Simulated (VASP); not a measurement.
VASP runs on InCl (space group Cmc2_1) share one base input (PBEsol GGA, plane waves, VASP's PBE PAW potentials (set 64)) and change the settings named in each case.

### POSCAR
```
InCl
1
    2.2057200000    -6.2199400000     0.0000000000
    2.2057200000     6.2199400000     0.0000000000
    0.0000000000     0.0000000000     4.5441500000
In Cl
2 2
Direct
  0.3863800000   0.6136200000   0.2501000000
  0.6136200000   0.3863800000   0.7501000000
  0.1555400000   0.8444600000   0.2659000000
  0.8444600000   0.1555400000   0.7659000000
```

### INCAR
```
LWAVE=.FALSE.
LMAXMIX=4   # l cut-off of mixed one-centre charges
ISIF=2
LREAL=.FALSE.   # projection in real space or not
LASPH=.TRUE.   # aspherical one-centre terms
PREC=Accurate
ALGO=Normal   # blocked Davidson
LCHARG=.FALSE.
ENCUT=300
SYSTEM=InCl
GGA=PS   # PBEsol
EDIFF=1E-6
SIGMA=0.01
NELM=100   # most electronic steps
ISMEAR=0
```

KPOINTS:
```
K-points
0
Gamma
 6 6 5
0 0 0
```

POTCAR, in this order: In_d Cl (PBE.64 set). Program: vasp_std.

```
change                                                                                                                                      E(σ→0) (eV/atom)  pressure (GPa)  largest force (eV/Å)
------------------------------------------------------------------------------------------------------------------------------------------  ----------------  --------------  --------------------
base run                                                                                                                                             -3.2342           -2.47                 0.110
GGA removed, POTCAR In_d Cl (LDA.64 set)                                                                                                             -3.4456      (withheld)            (withheld)
GGA_COMPAT = .FALSE., LNONCOLLINEAR = .TRUE., LSORBIT = .TRUE., MAGMOM = 0.0 0.0 0.0 0.0 0.0 0.0 0.0 0.0 0.0 0.0 0.0 0.0, program vasp_ncl           -3.2467      (withheld)            (withheld)
KPOINTS 3×3×2 Γ-centred mesh                                                                                                                         -3.2420           -2.72                 0.092
```

What belongs in the gaps?

- GGA removed, POTCAR In_d Cl (LDA.64 set), pressure (GPa): -3.79
- GGA removed, POTCAR In_d Cl (LDA.64 set), largest force (eV/Å): 0.188
- GGA_COMPAT = .FALSE., LNONCOLLINEAR = .TRUE., LSORBIT = .TRUE., MAGMOM = 0.0 0.0 0.0 0.0 0.0 0.0 0.0 0.0 0.0 0.0 0.0 0.0, program vasp_ncl, pressure (GPa): -2.48
- GGA_COMPAT = .FALSE., LNONCOLLINEAR = .TRUE., LSORBIT = .TRUE., MAGMOM = 0.0 0.0 0.0 0.0 0.0 0.0 0.0 0.0 0.0 0.0 0.0 0.0, program vasp_ncl, largest force (eV/Å): 0.112

Energies of different potentials or functionals have different zeros.  Unless said otherwise, spin-orbit coupling is left out, though it shifts the bands of the heavy elements here. At 300 eV the pressure can carry a Pulay error.

Left out are runs that ran out of time, are held back, or changed the cell or the kind of run, fixed moments of cells without a moment, rows past the twelfth, gaps on odd meshes, pressures of charged cells and columns that move by less than the noise.

The structure comes from a computed database's InCl entry (Cmc2_1); how it stands against other phases isn't given here. The cell was not relaxed at this level, forces remain on its atoms.
